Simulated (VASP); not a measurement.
Data:

```xyz
2
Lattice="0.0204 2.7205 2.7205 2.7205 0.0204 2.7205 2.7409 2.7409 0.0000" Properties=species:S:1:pos:R:3 pbc="T T T"
Zn     2.7409     2.7409     0.0070
S      1.3705     1.3705     1.3533
```

These are PBE GGA, VASP's PBE PAW potentials (set 64) (plane waves; VASP) values and carry that method's errors. Run with 480 eV cut-off, 8×8×8 Γ-centred mesh, Gaussian smearing of 0.050 eV, potentials Zn S.

Q: What does the run give for the energy per atom (σ→0), band gap (on the k-mesh) with the smallest direct gap where there is one?

A: 
```json
{
 "band gap (on the k-mesh)": "1.98 eV",
 "smallest direct gap (on the k-mesh)": "1.98 eV",
 "energy per atom (σ→0)": "-3.425 eV/atom"
}
```

The compound is ZnS in the zinc blende structure. This cell was strained or had an atom moved on purpose. Symmetry was kept, so distortions that lower it aren't found.
